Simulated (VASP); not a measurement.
VASP runs on Co₃As (a trial cell in the D03 structure, space group Fm-3m) share one base input (PBE GGA, plane waves, VASP's PBE PAW potentials (set 64)) and change the settings named in each case.

### KPOINTS
```
Regular mesh
0
gamma
6 6 6
```

**POSCAR**
```
Co3As
1
    0.0000000000     2.9138740000     2.9138740000
    2.9138740000     0.0000000000     2.9138740000
    2.9138740000     2.9138740000     0.0000000000
As Co
1 3
Direct
  0.0000000000   0.0000000000   0.0000000000
  0.5000000000   0.5000000000   0.5000000000
  0.2500000000   0.2500000000   0.2500000000
  0.7500000000   0.7500000000   0.7500000000
```

INCAR:
```
SYSTEM = Co3As
PREC = Accurate; ENCUT = 400; LREAL = F
LASPH = T
EDIFF = 1E-6; NELM = 100; ALGO = Normal
LMAXMIX = 4
ISMEAR = 0; SIGMA = 0.05
GGA = PE
MAGMOM = 0.0 3*3.0
ISPIN = 2
ISIF = 2
LWAVE = F; LCHARG = F; LORBIT = 10
```

POTCAR, in this order: As Co (PBE.64 set). Program: vasp_std.

```csv
change,E(σ→0) (eV/atom),pressure (GPa),moment (μB),−TS (eV)
base run,-6.3858,-7.29,4.60,-0.0036
"LDAU = .TRUE., LDAUJ = 0 0, LDAUL = -1 2, LDAUTYPE = 2, LDAUU = 0 1.0",-5.8062,-7.94,4.61,-0.0029
"LDAU = .TRUE., LDAUJ = 0 0, LDAUL = -1 2, LDAUTYPE = 2, LDAUU = 0 2.0",-5.2562,-7.78,4.61,-0.0020
"LDAU = .TRUE., LDAUJ = 0 0, LDAUL = -1 2, LDAUTYPE = 2, LDAUU = 0 3.0",-4.7424,-6.29,4.70,-0.0037
"LDAU = .TRUE., LDAUJ = 0 0, LDAUL = -1 2, LDAUTYPE = 2, LDAUU = 0 4.0",-4.2855,___,___,-0.0053
"LDAU = .TRUE., LDAUJ = 0 0, LDAUL = -1 2, LDAUTYPE = 2, LDAUU = 0 5.0",-3.9837,8.81,5.51,-0.0028
"LDAU = .TRUE., LDAUJ = 0 0, LDAUL = -1 2, LDAUTYPE = 2, LDAUU = 0 6.0",-3.7126,14.38,5.89,-0.0006
"LDAU = .TRUE., LDAUJ = 0 0, LDAUL = -1 2, LDAUTYPE = 2, LDAUU = 0 8.0",-3.3036,16.24,6.06,-0.0017
"LDAU = .TRUE., LDAUJ = 0 0, LDAUL = -1 2, LDAUTYPE = 2, LDAUU = 0 5.0, LMAXMIX = 2",-3.9837,8.81,5.51,-0.0028
```

Task: What belongs in the gaps?

Result: 
- LDAU = .TRUE., LDAUJ = 0 0, LDAUL = -1 2, LDAUTYPE = 2, LDAUU = 0 4.0, pressure (GPa): -0.68
- LDAU = .TRUE., LDAUJ = 0 0, LDAUL = -1 2, LDAUTYPE = 2, LDAUU = 0 4.0, moment (μB): 5.17

Energies of different potentials or functionals have different zeros.

Left out are runs that ran out of time, are held back, or changed the cell or the kind of run, fixed moments of cells without a moment, rows past the twelfth, gaps on odd meshes, pressures of charged cells and columns that move by less than the noise.

The structure was generated: Co3As was put into the D03 type (Fm-3m), which need not be its known phase. The cell was not relaxed at this level. The spin order is the one that the start imposed; others were not tried in this run.
